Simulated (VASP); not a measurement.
# Sb4C3 (P-3m1) in VASP: further runs

The runs below take Sb4C3 through single point, relaxation of cell and atoms, with PBE.

All numbers are computed with VASP 6.6.1; they aren't measurements. Logs are shortened: lines on timing, memory, paths and dates and some standing lists are left out, and cuts for length are marked.

### 1 The cell of the first run

The structure is trigonal, space group P-3m1 (No. 164). Conventional cell: a = 3.412 Å, b = 3.412 Å, c = 12.851 Å, α = 90.00°, β = 90.00°, γ = 120.00°. Sb (site symmetry 3m) has 3 C at 2.45 Å as nearest neighbours. Sb (site symmetry 3m) is surrounded by 3 C at 2.18 Å. C (site symmetry 3m) has 3 Sb at 2.18 Å as nearest neighbours. C (site symmetry -3m) is surrounded by 6 Sb at 2.45 Å.

The cell was built by a generator and needn't be a form met in nature.

### 2 Single point, PBE (species swapped into the Nb3S4 type (P-3m1, No. 164))

Input file INCAR:

```
SYSTEM = Sb4C3
PREC = Accurate
ENCUT = 520
EDIFF = 1E-6
ISMEAR = 0
SIGMA = 0.1
LREAL = .FALSE.
LASPH = .TRUE.
NELM = 100
ALGO = Normal
ISIF = 2
LWAVE = .FALSE.
LCHARG = .TRUE.
GGA = PE
LELF = .TRUE.
LVHAR = .TRUE.
NBANDS = 25
```

Input file KPOINTS:

```
regular mesh
0
G
  6 6 2
  0 0 0
```

Input file POSCAR:

```
Sb4C3
1.0
    3.4121001062      0.0000000000      0.0000000000
   -1.7060500531      2.9549653722      0.0000000000
    0.0000000000      0.0000000000     12.8507691288
Sb C
4 3
Direct
    0.3333333333      0.6666666667      0.3864531628
    0.6666666667      0.3333333333      0.6135468372
    0.6666666667      0.3333333333      0.8808965237
    0.3333333333      0.6666666667      0.1191034763
    0.0000000000      0.0000000000      0.1926405373
    0.0000000000      0.0000000000      0.8073594627
    0.0000000000      0.0000000000      0.5000000000
```

Potentials or basis: VASP PAW PBE potentials, release 64 (Sb, C).

Launch:

```bash
cat potpaw_PBE.64/Sb/POTCAR potpaw_PBE.64/C/POTCAR > POTCAR
mpirun -np 1 vasp_std > vasp.out
```

OUTCAR:

```text
SYSTEM = Sb4C3
   PREC = Accurate
   ENCUT = 520
   EDIFF = 1E-6
   ISMEAR = 0
   LREAL = .FALSE.
   LASPH = .TRUE.
   NELM = 100
   ISIF = 2
   GGA = PE

 ion  position               nearest neighbor table
   1  0.333  0.667  0.386-   7 2.45   7 2.45   7 2.45   4 3.44   2 3.52   2 3.52   2 3.52
   2  0.667  0.333  0.614-   7 2.45   7 2.45   7 2.45   3 3.44   1 3.52   1 3.52   1 3.52
   3  0.667  0.333  0.881-   6 2.18   6 2.18   6 2.18   2 3.44   4 3.64   4 3.64   4 3.64
   4  0.333  0.667  0.119-   5 2.18   5 2.18   5 2.18   1 3.44   3 3.64   3 3.64   3 3.64
   5  0.000  0.000  0.193-   4 2.18   4 2.18   4 2.18
   6  0.000  0.000  0.807-   3 2.18   3 2.18   3 2.18
   7  0.000  0.000  0.500-   1 2.45   2 2.45   1 2.45   2 2.45   2 2.45   1 2.45

  LATTYP: Found a hexagonal cell.
 ALAT       =     3.4121001062
 C/A-ratio  =     3.7662344975

  Lattice vectors:

 A1 = (   3.4121001062,   0.0000000000,   0.0000000000)
 A2 = (  -1.7060500531,   2.9549653722,   0.0000000000)
 A3 = (   0.0000000000,   0.0000000000,  12.8507691288)

Analysis of symmetry for initial positions (statically):
=====================================================================
 Subroutine PRICEL returns:
 Original cell was already a primitive cell.

 Routine SETGRP: Setting up the symmetry group for a
 hexagonal supercell.

 Subroutine GETGRP returns: Found 12 space group operations
 (whereof 12 operations were pure point group operations)
 out of a pool of 24 trial point group operations.

The static configuration has the point symmetry D_3d.

Analysis of symmetry for dynamics (positions and initial velocities):
=====================================================================
 Subroutine PRICEL returns:
 Original cell was already a primitive cell.

 Routine SETGRP: Setting up the symmetry group for a
 hexagonal supercell.

 Subroutine GETGRP returns: Found 12 space group operations
 (whereof 12 operations were pure point group operations)
 out of a pool of 24 trial point group operations.

The dynamic configuration has the point symmetry D_3d.

 Subroutine INISYM returns: Found 12 space group operations
 (whereof 12 operations are pure point group operations),
 and found     1 'primitive' translations

----------------------------------------------------------------------------------------

                                     Primitive cell

  volume of cell :     129.5696

  direct lattice vectors                    reciprocal lattice vectors
     3.412100106  0.000000000  0.000000000     0.293074637  0.169206721  0.000000000
    -1.706050053  2.954965372  0.000000000     0.000000000  0.338413441  0.000000000
     0.000000000  0.000000000 12.850769129     0.000000000  0.000000000  0.077816354

  length of vectors
     3.412100106  3.412100106 12.850769129     0.338413441  0.338413441  0.077816354

  position of ions in fractional coordinates (direct lattice)
     0.333333333  0.666666667  0.386453163
     0.666666667  0.333333333  0.613546837
     0.666666667  0.333333333  0.880896524
     0.333333333  0.666666667  0.119103476
     0.000000000  0.000000000  0.192640537
     0.000000000  0.000000000  0.807359463
     0.000000000  0.000000000  0.500000000

  ion indices of the primitive-cell ions
   primitive index   ion index
                 1           1
                 2           2
                 3           3
                 4           4
                 5           5
                 6           6
                 7           7

----------------------------------------------------------------------------------------

 KPOINTS: regular mesh

Automatic generation of k-mesh.
 Grid dimensions read from file:
 generate k-points for:    6    6    2

 Generating k-lattice:

  Cartesian coordinates                     Fractional coordinates (reciprocal lattice)
     0.048845773  0.028201120  0.000000000     0.166666667  0.000000000  0.000000000
     0.000000000  0.056402240  0.000000000     0.000000000  0.166666667  0.000000000
     0.000000000  0.000000000  0.038908177     0.000000000  0.000000000  0.500000000

  Length of vectors
     0.056402240  0.056402240  0.038908177

  Shift w.r.t. Gamma in fractional coordinates (k-lattice)
     0.000000000  0.000000000  0.000000000

 Subroutine IBZKPT returns following result:
 ===========================================

 Found     14 irreducible k-points:

 Following reciprocal coordinates:
            Coordinates               Weight
  0.000000  0.000000  0.000000      1.000000
  0.166667  0.000000  0.000000      6.000000
  0.333333  0.000000  0.000000      6.000000
  0.500000 -0.000000  0.000000      3.000000
  0.166667  0.166667  0.000000      6.000000
  0.333333  0.166667  0.000000     12.000000
  0.333333  0.333333  0.000000      2.000000
  0.000000  0.000000  0.500000      1.000000
  0.166667  0.000000  0.500000      6.000000
  0.333333  0.000000  0.500000      6.000000
  0.500000 -0.000000  0.500000      3.000000
  0.166667  0.166667  0.500000      6.000000
  0.333333  0.166667  0.500000     12.000000
  0.333333  0.333333  0.500000      2.000000
   k-points           NKPTS =     14   k-points in BZ     NKDIM =     14   number of bands    NBANDS=     25
   number of dos      NEDOS =    301   number of ions     NIONS =      7
   total plane-waves  NPLWV =  75264
   dimension x,y,z NGX =    28 NGY =   28 NGZ =   96
   dimension x,y,z NGXF=    56 NGYF=   56 NGZF=  192
   ions per type =               4   3
   NGX,Y,Z   is equivalent  to a cutoff of  13.64, 13.64, 12.42 a.u.
   NGXF,Y,Z  is equivalent  to a cutoff of  27.28, 27.28, 24.84 a.u.
 SYSTEM =  Sb4C3
   PREC   = accura    normal or accurate (medium, high low for compatibility)
   ISTART =      0    job   : 0-new  1-cont  2-samecut
   ICHARG =      2    charge: 1-file 2-atom 10-const
   ISPIN  =      1    spin polarized calculation?
   LNONCOLLINEAR =      F non collinear calculations
   LSORBIT =      F    spin-orbit coupling
   LASPH  =      T    aspherical Exc in radial PAW
   ENCUT  =  520.0 eV  38.22 Ry    6.18 a.u.   6.34  6.34 23.89*2*pi/ulx,y,z
   NELM   =    100;   NELMIN=  2; NELMDL= -5     # of ELM steps
   EDIFF  = 0.1E-05   stopping-criterion for ELM
   LREAL  =      F    real-space projection
   EDIFFG = 0.1E-04   stopping-criterion for IOM
   NSW    =      0    number of steps for IOM
   IBRION =     -1    ionic relax: 0-MD 1-quasi-New 2-CG
   NFREE  =      0    steps in history (QN), initial steepest desc. (CG)
   ISIF   =      2    stress and relaxation
   ISYM   =      2    0-nonsym 1-usesym 2-fastsym
   POTIM  = 0.5000    time-step for ionic-motion
   TEBEG  =    0.0;   TEEND  =   0.0 temperature during run
   PSTRESS=    0.0 pullay stress
   NELECT =      32.0000    total number of electrons
   NUPDOWN=      -1.0000    fix difference up-down
   EMIN   =  10.00;   EMAX   =-10.00  energy-range for DOS
   EFERMI =   0.00;   METHOD = LEGACY
   ISMEAR =     0;   SIGMA  =   0.10  broadening in eV -4-tet -1-fermi 0-gaus
   EFERMI_NEDOS =   21; number of points for ismear=-14 and -15
   IALGO  =     38    algorithm
   IMIX   =      4    mixing-type and parameters
     AMIX     =   0.40;   BMIX     =  1.00
     AMIX_MAG =   1.60;   BMIX_MAG =  1.00
  volume/ion in A,a.u.               =      18.51       124.91
  Fermi-wavevector in a.u.,A,eV,Ry     =   1.027126  1.940987 14.353981  1.054988
  Thomas-Fermi vector in A             =   2.161055
   LORBIT       =      0    0 simple, 1 ext, 2 COOP (PROOUT), +10 PAW based schemes
   GGA     = PE    functional components
   LHFCALC =     F    Hartree Fock is set to
   AEXX    =    0.0000 exact exchange contribution
   IVDW    =     0    specifies the selected vdW correction
   LEPSILON=     F    determine dielectric tensor
   LRPA    =     F    only Hartree local field effects (RPA)
 non-spin polarized calculation
 Gauss-broadening in eV      SIGMA  =   0.10
  energy-cutoff  :      520.00
  volume of cell :      129.57
 maximum number of plane-waves:      3512
 NGX is ok and might be reduce to    28
   NGX = 13   NGY = 13   NGZ = 47

 number of electron      32.0000001 magnetization

 Free energy of the ion-electron system (eV)
  ---------------------------------------------------
  ext. energy  EPLUGINS =         0.00000000
  ---------------------------------------------------
  free energy    TOTEN  =       -35.13588464 eV

  energy without entropy =      -35.11847027  energy(sigma->0) =      -35.12717745

 E-fermi :   8.0196     XC(G=0): -10.4392

 val. band max:        7.9719349274   @ k =   0.1667   0.1667   0.5000
 cond. band min:       8.0278423836   @ k =   0.1667   0.0000   0.0000
 fundamental gap:      0.0559074562
 Fermi energy:         8.0195747030

 k-point     1 :       0.0000    0.0000    0.0000
  band No.  band energies     occupation
      1      -6.7248      2.00000
      2      -6.2967      2.00000
      3      -6.2007      2.00000
      4      -3.0185      2.00000
      5      -0.0217      2.00000
      6       2.1359      2.00000
[... 17 lines left out ...]
     24      13.1417      0.00000
     25      13.1684      0.00000

 k-point     2 :       0.1667    0.0000    0.0000
  band No.  band energies     occupation
      1      -6.2834      2.00000
      2      -5.8596      2.00000
      3      -5.7746      2.00000
      4      -2.5743      2.00000
      5       0.3371      2.00000
      6       2.1105      2.00000
[... 17 lines left out ...]
     24      12.9581      0.00000
     25      13.0574      0.00000

 k-point     3 :       0.3333    0.0000    0.0000
  band No.  band energies     occupation
      1      -5.0009      2.00000
      2      -4.5951      2.00000
      3      -4.5555      2.00000
      4      -1.4057      2.00000
      5       0.4427      2.00000
      6       0.5124      2.00000
[... 272 lines left out ...]
 k-point    13 :       0.3333    0.1667    0.5000
  band No.  band energies     occupation
      1      -3.7632      2.00000
      2      -3.6741      2.00000
      3      -3.3350      2.00000
      4      -1.1205      2.00000
      5      -0.6533      2.00000
      6      -0.2533      2.00000
[... 17 lines left out ...]
     24      12.6206      0.00000
     25      12.8946      0.00000

 k-point    14 :       0.3333    0.3333    0.5000
  band No.  band energies     occupation
      1      -2.6306      2.00000
      2      -2.5598      2.00000
      3      -2.3790      2.00000
      4      -1.4379      2.00000
      5      -1.4379      2.00000
      6      -0.6675      2.00000
[... 17 lines left out ...]
     24      12.5636      0.00000
     25      13.1561      0.00000

------------------------ aborting loop because EDIFF is reached ----------------------------------------

  FORCE on cell =-STRESS in cart. coord.  units (eV):
  Direction    XX          YY          ZZ          XY          YZ          ZX
  --------------------------------------------------------------------------------------
  -------------------------------------------------------------------------------------
  Total        0.1513836      0.1513836      0.0852746      0.0000000      0.0000000      0.0000000
  in kB        1.8719154      1.8719154      1.0544525      0.0000000      0.0000000      0.0000000
  external PRESSURE =       1.5994277 kB  Pullay stress =       0.0000000 kB

 VOLUME and BASIS-vectors are now :
 -----------------------------------------------------------------------------
  energy-cutoff  :      520.00
  volume of cell :      129.57
      direct lattice vectors                 reciprocal lattice vectors
     3.412100106  0.000000000  0.000000000     0.293074637  0.169206721  0.000000000
    -1.706050053  2.954965372  0.000000000     0.000000000  0.338413441  0.000000000
     0.000000000  0.000000000 12.850769129     0.000000000  0.000000000  0.077816354

 POSITION                                       TOTAL-FORCE (eV/Angst)
 -----------------------------------------------------------------------------------
     -0.00000      1.96998      4.96622         0.000000      0.000000     -0.013884
      1.70605      0.98499      7.88455        -0.000000     -0.000000      0.013884
      1.70605      0.98499     11.32020        -0.000000      0.000000      0.072239
     -0.00000      1.96998      1.53057         0.000000     -0.000000     -0.072239
      0.00000      0.00000      2.47558        -0.000000      0.000000      0.095783
      0.00000      0.00000     10.37519        -0.000000      0.000000     -0.095783
      0.00000      0.00000      6.42538        -0.000000      0.000000      0.000000
 -----------------------------------------------------------------------------------
    total drift:                               -0.000000      0.000000     -0.000000

  FREE ENERGIE OF THE ION-ELECTRON SYSTEM (eV)
  ---------------------------------------------------
  free  energy   TOTEN  =       -35.1358846423 eV

  energy  without entropy=      -35.1184702653  energy(sigma->0) =      -35.12717745
```

It took 41 s on 1 thread of Intel Xeon Platinum 8488C (Sapphire Rapids), shared host; peak memory 0.26 GiB.

Results:

| Quantity | Value |
| --- | --- |
| Free energy | -35.1359 eV |
| Pressure | 0.2 GPa |
| Largest force | 0.096 eV/Å |
| Band gap on the k mesh | none (metal or under the smearing width) |

Forces in eV/Å, atoms in the order of the input:
```
Sb   0.000  0.000 -0.014
Sb   0.000  0.000  0.014
Sb   0.000  0.000  0.072
Sb   0.000  0.000 -0.072
C    0.000  0.000  0.096
C    0.000  0.000 -0.096
C    0.000  0.000  0.000
```

Stress tensor (GPa, compression positive):
```
0.19 0.00 0.00
0.00 0.19 0.00
0.00 0.00 0.11
```

Caveat: this functional lacks dispersion, which binds the layers, so the pressure and a relaxed spacing across them are unreliable.

### 3 Relaxation of cell and atoms, PBE (species swapped into the Nb3S4 type (P-3m1, No. 164))

Input file INCAR:

```
SYSTEM = Sb4C3
PREC = Accurate
ENCUT = 600
EDIFF = 1E-6
ISMEAR = 0
SIGMA = 0.1
LREAL = .FALSE.
LASPH = .TRUE.
NELM = 100
ALGO = Normal
ISIF = 3
LWAVE = .FALSE.
LCHARG = .FALSE.
GGA = PE
IBRION = 2
NSW = 90
EDIFFG = -0.04
```

Input file KPOINTS:

```
Automatic mesh
0
G
  6 6 2
  0 0 0
```

Input file POSCAR:

```
Sb4C3
1.0
    3.4341422200      0.0000000000      0.0000000000
   -1.7170711100      2.9740544000      0.0000000000
    0.0000000000      0.0000000000     13.5505846100
Sb C
4 3
Direct
    0.3333333300      0.6666666700      0.3713778000
    0.6666666700      0.3333333300      0.6286222000
    0.6666666700      0.3333333300      0.8752698900
    0.3333333300      0.6666666700      0.1247301100
    0.0000000000      0.0000000000      0.2449317600
    0.0000000000      0.0000000000      0.7550682400
    0.0000000000      0.0000000000      0.5000000000
```

Potentials or basis: VASP PAW PBE potentials, release 64 (Sb, C).

Launch:

```bash
cat potpaw_PBE.64/Sb/POTCAR potpaw_PBE.64/C/POTCAR > POTCAR
mpirun -np 1 vasp_std > vasp.out
```

Run time: 13 min. Hardware: 1 thread of Intel Xeon Platinum 8488C (Sapphire Rapids), shared host; peak memory 0.31 GiB.

Results (log left out):

```yaml
Free_energy: -35.1423 eV
Relaxed_volume: 18.45 Å³/atom
Relaxed_cell: a = 3.411 Å, b = 3.411 Å, c = 12.815 Å, α = 90.00°, β = 90.00°, γ = 120.00°
Space_group_after_relaxing_to_0.05_Å: P-3m1 (No. 164)
Energy_gained_by_relaxing: 312.1 meV/atom
Ionic_steps: 38
Pressure_after_relaxing: 0.1 GPa
Largest_force_after_relaxing: 0.021 eV/Å
Band_gap_on_the_k_mesh: none (metal or under the smearing width)
```

Forces in eV/Å, atoms in the order of the input:
```
Sb   0.000  0.000  0.001
Sb   0.000  0.000 -0.001
Sb   0.000  0.000  0.001
Sb   0.000  0.000 -0.001
C    0.000  0.000  0.021
C    0.000  0.000 -0.021
C    0.000  0.000  0.000
```

Step by step:
```
step  energy change (eV)  largest force (eV/Å)  pressure (GPa)  volume (Å³)
   1              0.0000                1.9197          -10.55       138.40
   2             -0.9263                2.5525            8.90       113.67
   3             -1.1562                1.9223            0.85       120.14
   4             -1.4924                0.9927            3.61       117.98
   5             -1.5247                0.9283            5.18       117.19
   6             -1.8021                0.9569            0.95       124.33
   7             -1.9355                0.9325           -1.83       131.95
   8             -1.9519                0.8596           -2.84       135.56
   9             -2.0615                0.5272            0.14       136.22
  10             -2.0744                0.4211           -0.64       136.07
  11             -2.1168                0.1883            0.13       134.56
  12             -2.1175                0.1890            0.25       134.36
  13             -2.1196                0.0686           -0.46       134.91
  14             -2.1197                0.0615           -0.33       134.80
  15             -2.1222                0.0679           -0.25       134.31
  16             -2.1274                0.1304            0.03       132.82
  17             -2.1254                0.2483            0.67       129.87
  18             -2.1286                0.1738            0.27       131.69
  19             -2.1308                0.1713            0.18       131.57
  20             -2.1347                0.1622           -0.05       131.23
  21             -2.1312                0.3335           -0.49       130.52
  22             -2.1352                0.1579           -0.17       131.04
  23             -2.1375                0.1619           -0.12       130.83
  24             -2.1440                0.1751            0.04       130.19
  25             -2.1547                0.2060            0.41       128.92
  26             -2.1609                0.2817            1.34       126.40
  27             -2.1617                0.2601            1.06       127.07
  28             -2.1661                0.2503            0.87       127.14
  29             -2.1733                0.2238            0.32       127.34
  30             -2.1736                0.2153            0.16       127.40
  31             -2.1760                0.1720            0.18       127.52
  32             -2.1805                0.0667            0.23       127.90
  33             -2.1778                0.2016            0.35       128.66
  34             -2.1813                0.0398            0.26       128.15
  35             -2.1833                0.0297            0.04       128.65
  36             -2.1843                0.0490           -0.32       129.51
  37             -2.1843                0.0453           -0.27       129.36
  38             -2.1848                0.0207            0.08       129.12
```

Final structure:
```yaml
crystal:
  lattice:
    - [3.41099, 0.00000, 0.00000]
    - [-1.70549, 2.95400, 0.00000]
    - [0.00000, 0.00000, 12.81470]
  atoms:
    - { symbol: Sb, position: [0.33333, 0.66667, 0.38609] }
    - { symbol: Sb, position: [0.66667, 0.33333, 0.61391] }
    - { symbol: Sb, position: [0.66667, 0.33333, 0.88091] }
    - { symbol: Sb, position: [0.33333, 0.66667, 0.11909] }
    - { symbol: C, position: [0.00000, 0.00000, 0.19378] }
    - { symbol: C, position: [0.00000, 0.00000, 0.80622] }
    - { symbol: C, position: [0.00000, 0.00000, 0.50000] }
```

Levels at points of the mesh, in eV from the Fermi level:
| k point | band 13 | band 14 | band 15 | band 16 | band 17 | band 18 | band 19 | band 20 |
| --- | --- | --- | --- | --- | --- | --- | --- | --- |
| (0.00, 0.00, 0.00) | -0.97 | -0.97 | -0.45 | 1.73 | 1.80 | 2.44 | 3.32 | 3.71 |
| (0.50, 0.00, 0.00) | -2.74 | -2.08 | -1.88 | -1.49 | 0.14 | 0.54 | 1.35 | 2.05 |
| (0.00, 0.00, 0.50) | -0.97 | -0.97 | 0.39 | 1.06 | 2.06 | 2.47 | 3.32 | 3.75 |
| (0.50, 0.00, 0.50) | -2.71 | -2.65 | -2.43 | -0.78 | -0.34 | 1.03 | 1.96 | 2.02 |

Caveat: this functional lacks dispersion, which binds the layers, so the pressure and a relaxed spacing across them are unreliable. The run has no spin-orbit coupling, so splittings on Sb are missing.
